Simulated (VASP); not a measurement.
# BiF3 (Fm-3m) in VASP: notebook

One crystal, BiF3, is run at these levels: PBEsol; tasks: single point.

Everything below comes from runs of VASP 6.6.1. Logs are shortened: lines on timing, memory, paths and dates and some standing lists are left out, and cuts for length are marked.

### Step 1. The crystal as given

It takes space group Fm-3m (No. 225, cubic). Conventional cell: a = 5.695 Å, b = 5.695 Å, c = 5.695 Å, α = 90.00°, β = 90.00°, γ = 90.00°. Bi (site symmetry m-3m) has 8 F at 2.47 Å as nearest neighbours. F (site symmetry m-3m) is surrounded by 8 F at 2.47 Å. Around F (site symmetry -43m) lie 4 Bi at 2.47 Å and 4 F at 2.47 Å.

The cell comes from a database or a generator and needn't be the stable form of this composition.

### Step 2. Single point, PBEsol

The input, INCAR:

```
SYSTEM = BiF3
PREC = Accurate
ENCUT = 520
EDIFF = 1E-7
ISMEAR = 0
SIGMA = 0.05
LREAL = .False.
LASPH = .True.
NELM = 80
ALGO = Normal
ISIF = 2
LWAVE = .False.
LCHARG = .False.
GGA = PS
NBANDS = 26
```

The input, KPOINTS:

```
Automatic mesh
0
Gamma
  10 10 10
  0 0 0
```

The input, POSCAR:

```
BiF3
1.0
    0.0000000000      2.8475585081      2.8475585081
    2.8475585081      0.0000000000      2.8475585081
    2.8475585081      2.8475585081      0.0000000000
Bi F
1 3
Direct
    0.0000000000      0.0000000000      0.0000000000
    0.5000000000      0.5000000000      0.5000000000
    0.2500000000      0.2500000000      0.2500000000
    0.7500000000      0.7500000000      0.7500000000
```

Potentials or basis: VASP PAW PBE potentials, release 64 (Bi_d, F).

The run is started by

```
$ cat potpaw_PBE.64/Bi_d/POTCAR potpaw_PBE.64/F/POTCAR > POTCAR
$ mpirun -np 1 vasp_std > vasp.out
```

OUTCAR:

```text
SYSTEM = BiF3
   PREC = Accurate
   ENCUT = 520
   EDIFF = 1E-7
   ISMEAR = 0
   LREAL = .False.
   LASPH = .True.
   NELM = 80
   ISIF = 2
   GGA = PS

 ion  position               nearest neighbor table
   1  0.000  0.000  0.000-   4 2.47   4 2.47   4 2.47   3 2.47   4 2.47   3 2.47   3 2.47   3 2.47
                             2 2.85   2 2.85   2 2.85   2 2.85   2 2.85   2 2.85
   2  0.500  0.500  0.500-   1 2.85   1 2.85   1 2.85   1 2.85   1 2.85   1 2.85
   3  0.250  0.250  0.250-   1 2.47   1 2.47   1 2.47   1 2.47
   4  0.750  0.750  0.750-   1 2.47   1 2.47   1 2.47   1 2.47

  LATTYP: Found a face centered cubic cell.
 ALAT       =     5.6951170162

  Lattice vectors:

 A1 = (   0.0000000000,   2.8475585081,   2.8475585081)
 A2 = (   2.8475585081,   0.0000000000,   2.8475585081)
 A3 = (   2.8475585081,   2.8475585081,   0.0000000000)

Analysis of symmetry for initial positions (statically):
=====================================================================
 Subroutine PRICEL returns:
 Original cell was already a primitive cell.

 Routine SETGRP: Setting up the symmetry group for a
 face centered cubic supercell.

 Subroutine GETGRP returns: Found 48 space group operations
 (whereof 48 operations were pure point group operations)
 out of a pool of 48 trial point group operations.

The static configuration has the point symmetry O_h .

Analysis of symmetry for dynamics (positions and initial velocities):
=====================================================================
 Subroutine PRICEL returns:
 Original cell was already a primitive cell.

 Routine SETGRP: Setting up the symmetry group for a
 face centered cubic supercell.

 Subroutine GETGRP returns: Found 48 space group operations
 (whereof 48 operations were pure point group operations)
 out of a pool of 48 trial point group operations.

The dynamic configuration has the point symmetry O_h .

 Subroutine INISYM returns: Found 48 space group operations
 (whereof 48 operations are pure point group operations),
 and found     1 'primitive' translations

----------------------------------------------------------------------------------------

                                     Primitive cell

  volume of cell :      46.1794

  direct lattice vectors                    reciprocal lattice vectors
     0.000000000  2.847558508  2.847558508    -0.175589017  0.175589017  0.175589017
     2.847558508  0.000000000  2.847558508     0.175589017 -0.175589017  0.175589017
     2.847558508  2.847558508  0.000000000     0.175589017  0.175589017 -0.175589017

  length of vectors
     4.027055862  4.027055862  4.027055862     0.304129099  0.304129099  0.304129099

  position of ions in fractional coordinates (direct lattice)
     0.000000000  0.000000000  0.000000000
     0.500000000  0.500000000  0.500000000
     0.250000000  0.250000000  0.250000000
     0.750000000  0.750000000  0.750000000

  ion indices of the primitive-cell ions
   primitive index   ion index
                 1           1
                 2           2
                 3           3
                 4           4

----------------------------------------------------------------------------------------

 KPOINTS: Automatic mesh

Automatic generation of k-mesh.
 Grid dimensions read from file:
 generate k-points for:   10   10   10

 Generating k-lattice:

  Cartesian coordinates                     Fractional coordinates (reciprocal lattice)
    -0.017558902  0.017558902  0.017558902     0.100000000  0.000000000  0.000000000
     0.017558902 -0.017558902  0.017558902     0.000000000  0.100000000  0.000000000
     0.017558902  0.017558902 -0.017558902     0.000000000  0.000000000  0.100000000

  Length of vectors
     0.030412910  0.030412910  0.030412910

  Shift w.r.t. Gamma in fractional coordinates (k-lattice)
     0.000000000  0.000000000  0.000000000

 Subroutine IBZKPT returns following result:
 ===========================================

 Found     47 irreducible k-points:

 Following reciprocal coordinates:
            Coordinates               Weight
  0.000000  0.000000  0.000000      1.000000
  0.100000  0.000000  0.000000      8.000000
  0.200000  0.000000  0.000000      8.000000
  0.300000  0.000000  0.000000      8.000000
  0.400000  0.000000  0.000000      8.000000
  0.500000  0.000000  0.000000      4.000000
[... 16 lines left out ...]
  0.300000  0.300000  0.000000      6.000000
  0.400000  0.300000  0.000000     24.000000
 [... further k-points ...]
   k-points           NKPTS =     47   k-points in BZ     NKDIM =     47   number of bands    NBANDS=     26
   number of dos      NEDOS =    301   number of ions     NIONS =      4
   total plane-waves  NPLWV =  27000
   dimension x,y,z NGX =    30 NGY =   30 NGZ =   30
   dimension x,y,z NGXF=    60 NGYF=   60 NGZF=   60
   ions per type =               1   3
   NGX,Y,Z   is equivalent  to a cutoff of  12.38, 12.38, 12.38 a.u.
   NGXF,Y,Z  is equivalent  to a cutoff of  24.77, 24.77, 24.77 a.u.
 SYSTEM =  BiF3
   PREC   = accura    normal or accurate (medium, high low for compatibility)
   ISTART =      0    job   : 0-new  1-cont  2-samecut
   ICHARG =      2    charge: 1-file 2-atom 10-const
   ISPIN  =      1    spin polarized calculation?
   LNONCOLLINEAR =      F non collinear calculations
   LSORBIT =      F    spin-orbit coupling
   LASPH  =      T    aspherical Exc in radial PAW
   ENCUT  =  520.0 eV  38.22 Ry    6.18 a.u.   7.49  7.49  7.49*2*pi/ulx,y,z
   NELM   =     80;   NELMIN=  2; NELMDL= -5     # of ELM steps
   EDIFF  = 0.1E-06   stopping-criterion for ELM
   LREAL  =      F    real-space projection
   EDIFFG = 0.1E-05   stopping-criterion for IOM
   NSW    =      0    number of steps for IOM
   IBRION =     -1    ionic relax: 0-MD 1-quasi-New 2-CG
   NFREE  =      0    steps in history (QN), initial steepest desc. (CG)
   ISIF   =      2    stress and relaxation
   ISYM   =      2    0-nonsym 1-usesym 2-fastsym
   POTIM  = 0.5000    time-step for ionic-motion
   TEBEG  =    0.0;   TEEND  =   0.0 temperature during run
   PSTRESS=    0.0 pullay stress
   NELECT =      36.0000    total number of electrons
   NUPDOWN=      -1.0000    fix difference up-down
   EMIN   =  10.00;   EMAX   =-10.00  energy-range for DOS
   EFERMI =   0.00;   METHOD = LEGACY
   ISMEAR =     0;   SIGMA  =   0.05  broadening in eV -4-tet -1-fermi 0-gaus
   EFERMI_NEDOS =   21; number of points for ismear=-14 and -15
   IALGO  =     38    algorithm
   IMIX   =      4    mixing-type and parameters
     AMIX     =   0.40;   BMIX     =  1.00
     AMIX_MAG =   1.60;   BMIX_MAG =  1.00
  volume/ion in A,a.u.               =      11.54        77.91
  Fermi-wavevector in a.u.,A,eV,Ry     =   1.506698  2.847247 30.887133  2.270140
  Thomas-Fermi vector in A             =   2.617382
   LORBIT       =      0    0 simple, 1 ext, 2 COOP (PROOUT), +10 PAW based schemes
   GGA     = PS    functional components
   LHFCALC =     F    Hartree Fock is set to
   AEXX    =    0.0000 exact exchange contribution
   IVDW    =     0    specifies the selected vdW correction
   LEPSILON=     F    determine dielectric tensor
   LRPA    =     F    only Hartree local field effects (RPA)
 non-spin polarized calculation
 Gauss-broadening in eV      SIGMA  =   0.05
  energy-cutoff  :      520.00
  volume of cell :       46.18
 maximum number of plane-waves:      1266
 NGX is ok and might be reduce to    30
   NGX = 15   NGY = 15   NGZ = 15

 number of electron      36.0000019 magnetization

 Free energy of the ion-electron system (eV)
  ---------------------------------------------------
  ext. energy  EPLUGINS =         0.00000000
  ---------------------------------------------------
  free energy    TOTEN  =       -19.05302219 eV

  energy without entropy =      -19.05302219  energy(sigma->0) =      -19.05302219

 E-fermi :   4.9076     XC(G=0): -11.8198

 val. band max:        4.6601458822   @ k =  -0.3000   0.5000   0.2000
 cond. band min:       8.7739244439   @ k =   0.3000   0.3000   0.0000
 fundamental gap:      4.1137785616
 Fermi energy:         4.9076305232

 k-point     1 :       0.0000    0.0000    0.0000
  band No.  band energies     occupation
      1     -17.6231      2.00000
      2     -16.8330      2.00000
      3     -16.8330      2.00000
      4     -16.8330      2.00000
      5     -16.7811      2.00000
      6     -16.7811      2.00000
[... 18 lines left out ...]
     25      21.7476      0.00000
     26      21.7476      0.00000

 k-point     2 :       0.1000    0.0000    0.0000
  band No.  band energies     occupation
      1     -17.5797      2.00000
      2     -16.9441      2.00000
      3     -16.8304      2.00000
      4     -16.8304      2.00000
      5     -16.7813      2.00000
      6     -16.7813      2.00000
[... 18 lines left out ...]
     25      21.6639      0.00000
     26      21.7511      0.00000

 k-point     3 :       0.2000    0.0000    0.0000
  band No.  band energies     occupation
      1     -17.4867      2.00000
      2     -17.0956      2.00000
      3     -16.8245      2.00000
      4     -16.8245      2.00000
      5     -16.7808      2.00000
      6     -16.7808      2.00000
[... 18 lines left out ...]
     25      21.7672      0.00000
     26      21.7672      0.00000

 k-point     4 :       0.3000    0.0000    0.0000
  band No.  band energies     occupation
      1     -17.4844      2.00000
      2     -17.0742      2.00000
      3     -16.8200      2.00000
      4     -16.8200      2.00000
      5     -16.7774      2.00000
      6     -16.7774      2.00000
[... 18 lines left out ...]
     25      21.8014      0.00000
     26      21.8014      0.00000
[... 496 lines left out ...]
      1     -17.3685      2.00000
      2     -17.3151      2.00000
      3     -16.8127      2.00000
      4     -16.7954      2.00000
      5     -16.7858      2.00000
      6     -16.6330      2.00000
[... 18 lines left out ...]
     25      21.3146      0.00000
     26      21.9742      0.00000

 k-point    23 :       0.3000    0.3000    0.0000
  band No.  band energies     occupation
      1     -17.4322      2.00000
      2     -17.1876      2.00000
      3     -16.8141      2.00000
      4     -16.7973      2.00000
      5     -16.7973      2.00000
      6     -16.7697      2.00000
[... 18 lines left out ...]
     25      23.0964      0.00000
     26      23.0964      0.00000

 k-point    24 :       0.4000    0.3000    0.0000
  band No.  band energies     occupation
      1     -17.5035      2.00000
      2     -17.1432      2.00000
      3     -16.8370      2.00000
      4     -16.7915      2.00000
      5     -16.7673      2.00000
      6     -16.6940      2.00000
[... 18 lines left out ...]
     25      23.2426      0.00000
     26      23.2736      0.00000

 [... further k-points ...]
[... 5 lines left out ...]
  --------------------------------------------------------------------------------------
  -------------------------------------------------------------------------------------
  Total       -0.0639607     -0.0639607     -0.0639607      0.0000000      0.0000000     -0.0000000
  in kB       -2.2190953     -2.2190953     -2.2190953      0.0000000      0.0000000     -0.0000000
  external PRESSURE =      -2.2190953 kB  Pullay stress =       0.0000000 kB

 VOLUME and BASIS-vectors are now :
 -----------------------------------------------------------------------------
  energy-cutoff  :      520.00
  volume of cell :       46.18
      direct lattice vectors                 reciprocal lattice vectors
     0.000000000  2.847558508  2.847558508    -0.175589017  0.175589017  0.175589017
     2.847558508  0.000000000  2.847558508     0.175589017 -0.175589017  0.175589017
     2.847558508  2.847558508  0.000000000     0.175589017  0.175589017 -0.175589017

 POSITION                                       TOTAL-FORCE (eV/Angst)
 -----------------------------------------------------------------------------------
      0.00000      0.00000      0.00000        -0.000000     -0.000000     -0.000000
      2.84756      2.84756      2.84756        -0.000000     -0.000000     -0.000000
      1.42378      1.42378      1.42378         0.000000     -0.000000     -0.000000
      4.27134      4.27134      4.27134         0.000000      0.000000      0.000000
 -----------------------------------------------------------------------------------
    total drift:                                0.000000     -0.000000      0.000000

  FREE ENERGIE OF THE ION-ELECTRON SYSTEM (eV)
  ---------------------------------------------------
  free  energy   TOTEN  =       -19.0530221856 eV

  energy  without entropy=      -19.0530221856  energy(sigma->0) =      -19.05302219
```

It took 28 s on 1 thread of AMD EPYC 9R45 (Zen 5), shared host; peak memory 0.16 GiB.

Results:

```
Free energy            : -19.0530 eV
Pressure               : -0.2 GPa
Band gap on the k mesh : 4.11 eV, indirect (least direct gap 4.26 eV)
```

Caveat: the PAW data sets were made with another functional, which shifts forces and pressure a little; spin-orbit coupling is left out, which as a rule narrows the gap of such compounds by several tenths of an eV. A k mesh can miss the band edges.

### Step 3. Single point, PBEsol

This run uses another cell than the first one, of 12.22 Å³/atom, 1.059 times its volume.

The input, INCAR:

```
ALGO     = Normal         # electronic algorithm
EDIFF    = 1E-7           # SCF threshold, eV
ENCUT    = 520            # plane-wave cutoff, eV
GGA      = PS             # functional
ISIF     = 2              # what is computed and relaxed
ISMEAR   = 0              # smearing method
LASPH    = True           # aspherical terms in the spheres
LCHARG   = False          # write CHGCAR
LREAL    = False          # projectors in reciprocal space
LWAVE    = False          # write WAVECAR
NBANDS   = 26             # bands
NELM     = 100            # most SCF steps
PREC     = Accurate       # precision mode
SIGMA    = 0.05           # smearing width, eV
```

The input, KPOINTS:

```
k-points
0
Gamma
  10 10 10
```

The input, POSCAR:

```
BiF3
1.0
    0.0000000000      2.9022580296      2.9022580296
    2.9022580296      0.0000000000      2.9022580296
    2.9022580296      2.9022580296      0.0000000000
Bi F
1 3
Direct
    0.0000000000      0.0000000000      0.0000000000
    0.5000000000      0.5000000000      0.5000000000
    0.2500000000      0.2500000000      0.2500000000
    0.7500000000      0.7500000000      0.7500000000
```

Potentials or basis: VASP PAW PBE potentials, release 64 (Bi_d, F).

The run is started by

```
$ cat potpaw_PBE.64/Bi_d/POTCAR potpaw_PBE.64/F/POTCAR > POTCAR
$ mpirun -np 1 vasp_std > vasp.out
```

It took 32 s on 1 thread of AMD EPYC 9R45 (Zen 5), shared host; peak memory 0.17 GiB.

It converged, with:

```yaml
Free_energy: -18.9932 eV
Pressure: -7.5 GPa
Band_gap_on_the_k_mesh: 3.80 eV, indirect (least direct gap 4.00 eV)
```

Levels at points of the mesh, in eV from the valence-band top:
```csv
k point,band 15,band 16,band 17,band 18,band 19,band 20,band 21,band 22
"(0.00, 0.00, 0.00)",-2.80,-1.09,-1.09,-1.09,5.73,5.73,5.73,13.51
"(0.50, 0.00, 0.00)",-1.21,-0.30,-0.29,-0.29,4.48,5.53,5.53,15.40
"(0.50, 0.50, 0.00)",-1.64,-1.42,-0.12,-0.12,4.50,6.62,6.62,12.90
```

Caveat: the PAW data sets were made with another functional, which shifts forces and pressure a little; spin-orbit coupling is left out, which as a rule narrows the gap of such compounds by several tenths of an eV.

### Step 4. Single point, PBEsol (strain e3 = -0.02, atoms carried along)

The input, INCAR:

```
SYSTEM = BiF3
PREC = Accurate ; ENCUT = 520
EDIFF = 1E-6 ; ISMEAR = 0
SIGMA = 0.05 ; LREAL = .False.
LASPH = .True. ; NELM = 80
ALGO = Normal ; ISIF = 2
LWAVE = .False. ; LCHARG = .False.
GGA = PS ; NBANDS = 26
```

The input, KPOINTS:

```
regular mesh
0
Gamma
  10 10 10
  0 0 0
```

The input, POSCAR:

```
BiF3
1.0
    0.0000000000      2.8475585081      2.7906073379
    2.8475585081      0.0000000000      2.7906073379
    2.8475585081      2.8475585081      0.0000000000
Bi F
1 3
Direct
    0.0000000000      0.0000000000      0.0000000000
    0.5000000000      0.5000000000      0.5000000000
    0.2500000000      0.2500000000      0.2500000000
    0.7500000000      0.7500000000      0.7500000000
```

The run is started by

```
$ cat potpaw_PBE.64/Bi_d/POTCAR potpaw_PBE.64/F/POTCAR > POTCAR
$ mpirun -np 1 vasp_std > vasp.out
```

It took 56 s on 1 thread of AMD EPYC 9R45 (Zen 5), shared host; peak memory 0.21 GiB.

It converged, with:

| Property | Result |
| --- | --- |
| Free energy | -19.0438 eV |
| Pressure | 2.9 GPa |
| Band gap on the k mesh | 4.19 eV, indirect (least direct gap 4.34 eV) |

Stress tensor (GPa, compression positive):
```
3.08 0.00 0.00
0.00 3.08 0.00
0.00 0.00 2.42
```

Levels at points of the mesh, in eV from the valence-band top:
| k point | band 15 | band 16 | band 17 | band 18 | band 19 | band 20 | band 21 | band 22 |
| --- | --- | --- | --- | --- | --- | --- | --- | --- |
| (0.00, 0.00, 0.00) | -2.96 | -1.43 | -1.27 | -1.27 | 6.24 | 6.24 | 6.37 | 13.61 |
| (0.50, 0.00, 0.00) | -1.05 | -0.45 | -0.42 | -0.38 | 5.00 | 6.03 | 6.04 | 15.99 |
| (0.50, 0.50, 0.00) | -1.98 | -1.32 | -0.21 | -0.21 | 5.08 | 7.26 | 7.26 | 13.63 |
| (0.50, 0.00, 0.50) | -1.83 | -1.22 | -0.28 | -0.25 | 4.95 | 7.28 | 7.36 | 13.44 |

Caveat: the PAW data sets were made with another functional, which shifts forces and pressure a little; spin-orbit coupling is left out, which as a rule narrows the gap of such compounds by several tenths of an eV. A k mesh can miss the band edges.

### Step 5. The runs side by side

```csv
cell,gap on the mesh (eV),pressure (GPa)
"Fm-3m, 11.54 Å³/atom",4.11,-0.2
"Fm-3m, 12.22 Å³/atom",3.80,-7.5
"strain e3 = -0.02, atoms carried along",4.19,2.9
```

Alike in all rows: task single point; level PBEsol; potentials or basis VASP PAW PBE potentials, release 64 (Bi_d, F); no spin polarisation; k mesh 10 × 10 × 10; cutoff (eV) 520; smearing gaussian 0.05 eV.

Caveats: the PAW data sets were made with another functional, which shifts forces and pressure a little; spin-orbit coupling is left out, which as a rule narrows the gap of such compounds by several tenths of an eV.

Total energies depend on the potentials used, so only differences within one code and one set of settings carry meaning.
